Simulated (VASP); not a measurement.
Computed with PBE GGA, VASP's PBE PAW potentials (set 64) (plane waves; VASP).

The input files of a VASP run:

File KPOINTS:
```
Automatic
0
Gamma
13 13 13
```

**POSCAR**
```
NbN
3.1041990
  0.0000000000   0.7071067287   0.7071067287
  0.7071067287   0.0000000000   0.7071067287
  0.7071067287   0.7071067287   0.0000000000
Nb N
1 1
Cartesian
  0.0000000000   0.0000000000   0.0000000000
  0.7071067287   0.7071067287   0.7071067287
```

**INCAR**
```
SYSTEM  =  NbN
PREC  =  Accurate; ENCUT  =  520; LREAL  =  .False.
LASPH  =  .True.
EDIFF  =  1E-6; NELM  =  100; ALGO  =  Normal
LMAXMIX  =  4
ISMEAR  =  -5
GGA  =  PE
ISIF  =  2
LWAVE  =  .False.; LCHARG  =  .False.
```

POTCAR, in this order: Nb_sv N (PBE.64 set). Program: vasp_std.

Output of the run:

### OSZICAR
```
       N       E                     dE             d eps       ncg     rms          rms(c)
DAV:   1     0.166773067871E+03    0.16677E+03   -0.10514E+04  2184   0.146E+03
DAV:   2    -0.142458535353E+02   -0.18102E+03   -0.17566E+03  2539   0.502E+02
DAV:   3    -0.234421613721E+02   -0.91963E+01   -0.89695E+01  3107   0.962E+01
DAV:   4    -0.239664507852E+02   -0.52429E+00   -0.52111E+00  3239   0.226E+01
DAV:   5    -0.239841291631E+02   -0.17678E-01   -0.17625E-01  3253   0.325E+00    0.129E+01
DAV:   6    -0.206863218843E+02    0.32978E+01   -0.15834E+01  3522   0.386E+01    0.461E+00
DAV:   7    -0.205466757571E+02    0.13965E+00   -0.84530E-01  3124   0.102E+01    0.277E+00
DAV:   8    -0.205353971522E+02    0.11279E-01   -0.17821E-01  3008   0.465E+00    0.855E-01
DAV:   9    -0.205317087030E+02    0.36884E-02   -0.34743E-02  3028   0.192E+00    0.461E-01
DAV:  10    -0.205318894121E+02   -0.18071E-03   -0.20707E-03  3218   0.588E-01    0.165E-01
DAV:  11    -0.205317771983E+02    0.11221E-03   -0.72958E-04  2827   0.272E-01    0.389E-02
DAV:  12    -0.205317751865E+02    0.20118E-05   -0.41964E-05  2883   0.781E-02    0.850E-03
DAV:  13    -0.205317761412E+02   -0.95467E-06   -0.25893E-06  2349   0.234E-02
   1 F= -.20531776E+02 E0= -.20531776E+02  d E =0.000000E+00
```

### OUTCAR
```
------------------------ aborting loop because EDIFF is reached ----------------------------------------
  FORCE on cell =-STRESS in cart. coord.  units (eV):
  Direction    XX          YY          ZZ          XY          YZ          ZX
  --------------------------------------------------------------------------------------
  Total        0.8140371      0.8140371      0.8140371     -0.0000000      0.0000000     -0.0000000
  in kB       61.6625122     61.6625122     61.6625122     -0.0000000      0.0000000     -0.0000000
  external PRESSURE =      61.6625122 kB  Pullay stress =       0.0000000 kB
  volume of cell :       21.15
      direct lattice vectors                 reciprocal lattice vectors
     0.000000000  2.195000000  2.195000000    -0.227790433  0.227790433  0.227790433
     2.195000000  0.000000000  2.195000000     0.227790433 -0.227790433  0.227790433
     2.195000000  2.195000000  0.000000000     0.227790433  0.227790433 -0.227790433
  FREE ENERGIE OF THE ION-ELECTRON SYSTEM (eV)
  ---------------------------------------------------
  free  energy   TOTEN  =       -20.5317761412 eV

  energy  without entropy=      -20.5317761412  energy(sigma->0) =      -20.53177614
```
(Selected blocks of OUTCAR.)

File OUTCAR:
```
 val. band max:       14.0721975265   @ k =   0.3077   0.0000   0.0000

 cond. band min:      13.8930272472   @ k =   0.0000   0.0000   0.0000


 Fermi energy:        14.0210561478

 k-point     1 :       0.0000    0.0000    0.0000
  band No.  band energies     occupation
      1     -42.3790      2.00000
      2     -18.0276      2.00000
      3     -18.0276      2.00000
      4     -18.0276      2.00000
      5      -3.6029      2.00000
      6      10.6915      2.00000
      7      10.6915      2.00000
      8      10.6915      2.00000
      9      12.0192      2.00000
     10      12.0192      2.00000
     11      12.0192      2.00000
     12      13.8930      0.64534
     13      13.8930      0.09592

 k-point     2 :       0.0769    0.0000    0.0000
  band No.  band energies     occupation
      1     -42.3713      2.00000
      2     -18.0941      2.00000
      3     -18.0331      2.00000
      4     -18.0331      2.00000
      5      -3.4730      2.00000
      6      10.0178      2.00000
      7      10.1712      2.00000
      8      10.1712      2.00000
      9      12.2328      2.00000
     10      12.2328      2.00000
     11      12.3716      2.00000
     12      14.4873     -0.07014
     13      14.4873     -0.00005

 k-point     3 :       0.1538    0.0000    0.0000
  band No.  band energies     occupation
      1     -42.3498      2.00000
      2     -18.2740      2.00000
      3     -18.0481      2.00000
      4     -18.0481      2.00000
      5      -3.1084      2.00000
      6       8.7974      2.00000
      7       9.2542      2.00000
      8       9.2542      2.00000
      9      12.6967      2.00000
     10      12.6967      2.00000
     11      12.8496      2.00000
     12      15.7754      0.00000
     13      15.7754      0.00000

 k-point     4 :       0.2308    0.0000    0.0000
  band No.  band energies     occupation
      1     -42.3192      2.00000
      2     -18.5186      2.00000
      3     -18.0691      2.00000
...
```

For a metal the tetrahedron method with Blöchl corrections gives inexact stress and forces.

The compound is NbN in the rock salt structure, the cubic δ form, which competes with hexagonal ones. The cell was not relaxed at this level. The run is one of a series of settings (ISMEAR = -5, SIGMA removed against the base run), some of them coarse on purpose. VASP warned that the highest band is occupied, so more bands are needed.
